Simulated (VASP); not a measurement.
## Ti2CF2 MXene monolayer in VASP

Aim: model Ti2CF2 MXene monolayer by a slab and find how far its highest filled level lies below the vacuum.

Program: VASP 6.6.1. Level of theory: PBE with D3(BJ), no spin polarisation; plane waves and PAW (F, Ti, C). Results are calculated unless marked as measured.

### Step 1. The starting structure

The cell holds 5 atoms: 2 F, 2 Ti and 1 C. Cell: a = 3.100 Å, b = 3.100 Å, c = 22.276 Å, α = 90.0°, β = 90.0°, γ = 120.0°. Vacuum lies along c.

### Step 2. Relaxing the slab

The sheet's cell relaxes in its plane with the atoms, while the vacuum is kept.

The input, INCAR:

```
SYSTEM = Ti2CF2
PREC = Normal
ENCUT = 520
EDIFF = 1E-05
NELM = 120
ISMEAR = -1
SIGMA = 0.05
LREAL = .FALSE.
ALGO = Fast
GGA = PE
IVDW = 12
NBANDS = 19
LASPH = .TRUE.
LORBIT = 11
LWAVE = .FALSE.
LCHARG = .FALSE.
KPAR = 2
IBRION = 2
NSW = 40
ISIF = 3
EDIFFG = -0.02
POTIM = 0.4
IDIPOL = 3
LDIPOL = .TRUE.
DIPOL = 0.5 0.5 0.5
LATTICE_CONSTRAINTS = .TRUE. .TRUE. .FALSE.
```

The input, POSCAR:

```
Ti2CF2
1.0
    3.1002400000      0.0000000000      0.0000000000
   -1.5501200000      2.6848865978      0.0000000000
    0.0000000000      0.0000000000     22.2755009081
F Ti C
2 2 1
Direct
    0.3333333333      0.6666666667      0.4040313184
    0.6666666667      0.3333333333      0.5959686816
    0.6666666667      0.3333333333      0.4450844175
    0.3333333333      0.6666666667      0.5549155825
    0.0000000000      0.0000000000      0.5000000000
```

The input, KPOINTS:

```
Automatic mesh
0
Gamma
12 12 1
0 0 0
```

The projector-augmented-wave data sets are F, Ti and C (PBE family, release 64).

The run is started by

```console
$ mpirun -np 2 vasp_std
```

The log of the run:

```text
[banner, memory and clock lines left out]
running    2 mpi-ranks, on    1 nodes
 distrk:  each k-point on    1 cores,    2 groups
 distr:  one band on    1 cores,    1 groups

 POSCAR found type information on POSCAR F TiC
 POSCAR found :  3 types and       5 ions
 LDA part: xc-table for (Slater+PW92), standard interpolation
 POSCAR, INCAR and KPOINTS ok, starting setup
 FFT: planning ... GRIDC
 FFT: planning ... GRID_SOFT
 FFT: planning ... GRID
 WAVECAR not read
 entering main loop
       N       E                     dE             d eps       ncg     rms          rms(c)
DAV:   1     0.321633203436E+03    0.32163E+03   -0.10026E+04   722   0.109E+03
DAV:   2     0.114541108738E+02   -0.31018E+03   -0.30357E+03  1186   0.263E+02
DAV:   3    -0.465868918273E+02   -0.58041E+02   -0.57755E+02   839   0.155E+02
DAV:   4    -0.488234633413E+02   -0.22366E+01   -0.22340E+01   912   0.367E+01
DAV:   5    -0.488709369495E+02   -0.47474E-01   -0.47466E-01  1027   0.478E+00    0.325E+01
RMM:   6    -0.379859640753E+02    0.10885E+02   -0.51379E+01   781   0.445E+01    0.631E+00
RMM:   7    -0.380592039951E+02   -0.73240E-01   -0.67900E+00   745   0.234E+01    0.939E+00
RMM:   8    -0.380234007129E+02    0.35803E-01   -0.24902E+00   783   0.857E+00    0.374E+00
RMM:   9    -0.380102148444E+02    0.13186E-01   -0.68087E-01   764   0.690E+00    0.354E+00
RMM:  10    -0.379521378421E+02    0.58077E-01   -0.26046E-01   758   0.364E+00    0.896E-01
RMM:  11    -0.379615276663E+02   -0.93898E-02   -0.42393E-01   813   0.394E+00    0.832E-01
RMM:  12    -0.379606789753E+02    0.84869E-03   -0.71059E-02   879   0.164E+00    0.979E-01
RMM:  13    -0.379374453102E+02    0.23234E-01   -0.14267E-01   821   0.269E+00    0.207E-01
RMM:  14    -0.379403530362E+02   -0.29077E-02   -0.21879E-02   788   0.890E-01    0.321E-01
RMM:  15    -0.379385724469E+02    0.17806E-02   -0.65089E-03   765   0.583E-01    0.122E-01
RMM:  16    -0.379395131329E+02   -0.94069E-03   -0.60387E-03   774   0.423E-01    0.789E-02
RMM:  17    -0.379399578717E+02   -0.44474E-03   -0.63349E-04   764   0.183E-01    0.530E-02
RMM:  18    -0.379404437256E+02   -0.48585E-03   -0.25947E-04   811   0.980E-02    0.249E-02
RMM:  19    -0.379408535962E+02   -0.40987E-03   -0.14258E-04   715   0.688E-02    0.224E-02
RMM:  20    -0.379409448914E+02   -0.91295E-04   -0.76524E-05   718   0.698E-02    0.108E-02
RMM:  21    -0.379410048071E+02   -0.59916E-04   -0.28008E-05   551   0.296E-02    0.452E-03
RMM:  22    -0.379410086382E+02   -0.38311E-05   -0.65188E-06   485   0.157E-02
   1 F= -.38997471E+02 E0= -.38990207E+02  d E =-.389975E+02
 curvature:   0.00 expect dE= 0.000E+00 dE for cont linesearch  0.000E+00
 trial: gam= 0.00000 g(F)=  0.278E+01 g(S)=  0.978E-01 ort = 0.000E+00 (trialstep = 0.100E+01)
 search vector abs. value=  0.288E+01
 bond charge predicted
       N       E                     dE             d eps       ncg     rms          rms(c)
DAV:   1    -0.385448488202E+02   -0.60384E+00   -0.35080E+02   722   0.147E+02    0.388E+00
RMM:   2    -0.389409587283E+02   -0.39611E+00   -0.80710E+00   723   0.256E+01    0.400E+00
RMM:   3    -0.389899315971E+02   -0.48973E-01   -0.12441E+00   775   0.997E+00    0.269E+00
RMM:   4    -0.389202147799E+02    0.69717E-01   -0.46377E-01   743   0.504E+00    0.196E+00
RMM:   5    -0.388989705481E+02    0.21244E-01   -0.90828E-02   757   0.250E+00    0.919E-01
RMM:   6    -0.388869655810E+02    0.12005E-01   -0.67107E-02   759   0.166E+00    0.352E-01
RMM:   7    -0.388872688140E+02   -0.30323E-03   -0.88588E-03   810   0.563E-01    0.193E-01
RMM:   8    -0.388878753500E+02   -0.60654E-03   -0.53729E-03   808   0.455E-01    0.167E-01
RMM:   9    -0.388872080995E+02    0.66725E-03   -0.24169E-03   760   0.339E-01    0.641E-02
RMM:  10    -0.388875354369E+02   -0.32734E-03   -0.34583E-03   760   0.341E-01    0.997E-02
RMM:  11    -0.388874705531E+02    0.64884E-04   -0.11815E-03   750   0.239E-01    0.394E-02
RMM:  12    -0.388876353202E+02   -0.16477E-03   -0.15926E-04   731   0.753E-02    0.139E-02
RMM:  13    -0.388877124868E+02   -0.77167E-04   -0.11456E-04   676   0.716E-02    0.268E-02
RMM:  14    -0.388877935795E+02   -0.81093E-04   -0.14636E-04   703   0.896E-02    0.166E-02
RMM:  15    -0.388878032410E+02   -0.96614E-05   -0.11886E-05   466   0.312E-02
   2 F= -.39920946E+02 E0= -.39911885E+02  d E =-.923476E+00
[... from here on, the cycles between the ionic steps are left out ...]
   3 F= -.40052855E+02 E0= -.40043955E+02  d E =-.105538E+01
   4 F= -.40158718E+02 E0= -.40149903E+02  d E =-.105862E+00
   5 F= -.40164418E+02 E0= -.40155589E+02  d E =-.111562E+00
   6 F= -.40246195E+02 E0= -.40237512E+02  d E =-.817774E-01
   7 F= -.40259177E+02 E0= -.40250715E+02  d E =-.947593E-01
   8 F= -.40284119E+02 E0= -.40275260E+02  d E =-.249419E-01
   9 F= -.40284819E+02 E0= -.40276024E+02  d E =-.256423E-01
  10 F= -.40285247E+02 E0= -.40276453E+02  d E =-.427522E-03
 trial-energy change:   -0.000428  1 .order   -0.000304   -0.001830    0.001221
 step:   0.7253(harm=  0.6646)  dis= 0.00335  next Energy=   -40.285453 (dE=-0.633E-03)
 bond charge predicted
       N       E                     dE             d eps       ncg     rms          rms(c)
DAV:   1    -0.391876641422E+02   -0.21226E-02   -0.11393E-02   722   0.811E-01    0.150E-01
RMM:   2    -0.391873884672E+02    0.27568E-03   -0.11990E-03   727   0.274E-01    0.975E-02
RMM:   3    -0.391873824521E+02    0.60151E-05   -0.26235E-04   741   0.146E-01    0.274E-02
RMM:   4    -0.391873797443E+02    0.27078E-05   -0.50023E-05   537   0.493E-02
  11 F= -.40285441E+02 E0= -.40276649E+02  d E =-.621473E-03
 curvature:  -0.33 expect dE=-0.777E-06 dE for cont linesearch -0.372E-06
 trial: gam= 0.00000 g(F)=  0.232E-05 g(S)=  0.358E-09 ort =-0.434E-04 (trialstep = 0.103E+01)
 search vector abs. value=  0.232E-05
 reached required accuracy - stopping structural energy minimisation
```

It took 1.8 min on 2 MPI ranks of Intel Xeon 6975P-C (Granite Rapids), shared host; peak memory 0.51 GiB.

Lines that name or quote the potential files are left out of all logs, and their timing lines are given in words.

OUTCAR, selected parts (step 2):

```text
ion  position               nearest neighbor table
   1  0.333  0.667  0.404-   3 2.01   3 2.01   3 2.01
   2  0.667  0.333  0.596-   4 2.01   4 2.01   4 2.01
   3  0.667  0.333  0.445-   1 2.01   1 2.01   1 2.01   5 2.17   5 2.17   5 2.17   4 3.03   4 3.03
                             4 3.03
   4  0.333  0.667  0.555-   2 2.01   2 2.01   2 2.01   5 2.17   5 2.17   5 2.17   3 3.03   3 3.03
                             3 3.03
   5  0.000  0.000  0.500-   3 2.17   4 2.17   4 2.17   3 2.17   3 2.17   4 2.17

  LATTYP: Found a hexagonal cell.
 ALAT       =     3.1002400000
 C/A-ratio  =     7.1850891893

 Subroutine GETGRP returns: Found 12 space group operations
 (whereof 12 operations were pure point group operations)

The static configuration has the point symmetry D_3d.

 Found     19 irreducible k-points:

   k-points           NKPTS =     19   k-points in BZ     NKDIM =     19   number of bands    NBANDS=     19

   dimension x,y,z NGX =    18 NGY =   18 NGZ =  126
   dimension x,y,z NGXF=    36 NGYF=   36 NGZF=  252

   ENCUT  =  520.0 eV  38.22 Ry    6.18 a.u.   5.76  5.76 41.42*2*pi/ulx,y,z

   NELECT =      26.0000    total number of electrons

 k-points in reciprocal lattice and weights: Automatic mesh
   0.00000000  0.00000000  0.00000000       0.007
   0.08333333  0.00000000  0.00000000       0.042
   0.16666667  0.00000000  0.00000000       0.042
   0.25000000  0.00000000  0.00000000       0.042
   0.33333333  0.00000000  0.00000000       0.042
   0.41666667  0.00000000  0.00000000       0.042
   0.50000000  0.00000000  0.00000000       0.021
   0.08333333  0.08333333  0.00000000       0.042
   0.16666667  0.08333333  0.00000000       0.083
[...]
0.33333333  0.25000000  0.00000000       0.083
   0.33333333  0.33333333  0.00000000       0.014

 Edisp (eV)   -1.09970

 dipolmoment           0.000000      0.000000     -0.000000 electrons x Angstroem

 average (electrostatic) potential at core
       1 -83.5178       2 -83.5178       3 -32.7189       4 -32.7189       5 -56.5675

 E-fermi :  -2.1697

 k-point     1 :       0.0000    0.0000    0.0000
  band No.  band energies     occupation
    ...
     10      -5.9271      2.00000
     11      -4.7347      2.00000
     12      -4.7347      2.00000
     13      -2.2399      1.60512
     14      -2.2399      1.60512
     15      -2.0321      0.11978
     16      -0.6628      0.00000
     17      -0.6628      0.00000
     18      -0.5993      0.00000
     19      -0.5993      0.00000

 k-point     2 :       0.0833    0.0000    0.0000
  band No.  band energies     occupation
    ...
     10      -5.8837      2.00000
     11      -5.0004      2.00000
     12      -4.7954      2.00000
     13      -2.3655      1.96088
     14      -2.1152      0.50284
     15      -1.9392      0.01969
     16      -0.7224      0.00000
     17      -0.6492      0.00000
     18      -0.6215      0.00000
     19      -0.5172      0.00000

 k-point     3 :       0.1667    0.0000    0.0000
  band No.  band energies     occupation
    ...
      9      -8.3170      2.00000
     10      -5.8205      2.00000
     11      -5.5752      2.00000
     12      -4.9226      2.00000
     13      -2.7335      1.99997
     14      -1.7859      0.00093
     15      -1.6588      0.00007
     16      -0.7499      0.00000
     17      -0.6487      0.00000
     18      -0.5630      0.00000
    ...

 Edisp (eV)   -1.09806

  Total       0.00015     0.00015    -0.11385     0.00000    -0.00000     0.00000
  in kB       0.00138     0.00138    -1.02801     0.00000    -0.00000     0.00000
  external pressure =       -0.34 kB  Pullay stress =        0.00 kB

  energy-cutoff  :      520.00
  volume of cell :      177.43
      direct lattice vectors                 reciprocal lattice vectors
     3.032746337 -0.000000000  0.000000000     0.329734138  0.190372094  0.000000000
    -1.516373168  2.626435371  0.000000000     0.000000000  0.380744187  0.000000000
     0.000000000  0.000000000 22.275500908     0.000000000  0.000000000  0.044892369

 POSITION                                       TOTAL-FORCE (eV/Angst)
 -----------------------------------------------------------------------------------
     -0.00000      1.75096      8.74049         0.000000      0.000000      0.002734
      1.51637      0.87548     13.53501        -0.000000      0.000000     -0.002734
      1.51637      0.87548      9.98945         0.000000      0.000000     -0.004755
     -0.00000      1.75096     12.28605        -0.000000     -0.000000      0.004755
      0.00000      0.00000     11.13775        -0.000000      0.000000     -0.000000
 -----------------------------------------------------------------------------------
    total drift:                                0.000000      0.000000      0.000000

  FREE ENERGIE OF THE ION-ELECTRON SYSTEM (eV)
  ---------------------------------------------------
  free  energy   TOTEN  =       -40.2854409374 eV

  energy  without entropy=      -40.2678577494  energy(sigma->0) =      -40.27664934

 reached required accuracy - stopping structural energy minimisation

 vacuum level on the upper side and lower side of the slab         2.756         2.756

 total charge
# of ion       s       p       d       tot
------------------------------------------
    1        1.737   4.345   0.000   6.083
    2        1.737   4.345   0.000   6.083
    3        0.462   0.775   2.717   3.954
    4        0.462   0.775   2.717   3.954
    5        0.896   1.578   0.000   2.473
--------------------------------------------------
tot          5.295  11.818   5.434  22.547

[... 3 further parts left out ...]
```

This run has no spin polarisation, so a moment on Ti, if there is one, isn't seen. The data set Ti keeps the semicore shell frozen, which is cheaper and a little less accurate. The run keeps the 12 symmetry operations of its start, so it cannot find a distortion of lower symmetry.

Step by step:

```
step  energy less that of the first step (eV)  largest force (eV/Å)  pressure (GPa)  volume (Å³)
   1                                   0.0000                4.8450            2.37       185.42
   2                                  -0.9235                2.1878           -0.93       192.69
   3                                  -1.0554                0.7141           -0.64       190.77
   4                                  -1.1612                0.8767            1.23       183.07
   5                                  -1.1669                1.0777            1.82       180.96
   6                                  -1.2487                0.5449            1.25       178.45
   7                                  -1.2617                0.5606            0.96       176.69
   8                                  -1.2866                0.0657           -0.38       178.01
   9                                  -1.2873                0.1188           -0.19       177.82
  10                                  -1.2878                0.0667            0.11       177.23
  11                                  -1.2880                0.0048           -0.03       177.43
```

```
cell as run  before  after  change
      a (Å)   3.100  3.033  -2.2 %
      b (Å)   3.100  3.033  -2.2 %
```

The atoms that moved most (Å, along periodic axes as changes of fractional coordinates times the final cell, across vacuum about the mean position):

```
atom     dx     dy      dz  length
  F1  0.000  0.000  -0.260   0.260
  F2  0.000  0.000   0.260   0.260
 Ti3  0.000  0.000   0.075   0.075
 Ti4  0.000  0.000  -0.075   0.075
```

Final coordinates:

```
F Ti C
1.0
     3.03275    0.00000    0.00000
    -1.51637    2.62644    0.00000
     0.00000    0.00000   22.27550
F Ti C
2 2 1
Direct
  0.33333 0.66667 0.39238
  0.66667 0.33333 0.60762
  0.66667 0.33333 0.44845
  0.33333 0.66667 0.55155
  0.00000 0.00000 0.50000
```

This step gave:

```yaml
electronic_cycles: 125
electrons: 26
free_energy_toten: -40.29 eV
energy_at_zero_smearing: -40.28 eV
fermi_energy: -2.170 eV
labelled_metallic_from_the_levels_on_this_mesh: yes
dipole_moment: 0, 0, 0 e·Å
```

The run ended after 11 ionic steps, 1.288 eV below its first step, once forces and stress met EDIFFG = -0.02.

Only the dipole across the slab is computed (IDIPOL = 3); zeros along the plane are no results.

[end of part 1 of 4]

[Lines on the potential files, build, host, timing and source positions are cut from VASP's logs without a mark.]

[Logs are printed without paths, hosts, clocks, repeated set-up lines and the standing remarks that a program may print on its own settings, such as how far it seeks lower states.]

[Hosts, paths, dates, database ids (printed as entryN), source tags and the programs' standing remarks are cut or masked in the printed files.]

[In band tables of VASP the shares of atoms and orbitals are scaled to a sum of 1 inside the atoms' spheres.]

[Runs that stopped without an error message from VASP are left out.]
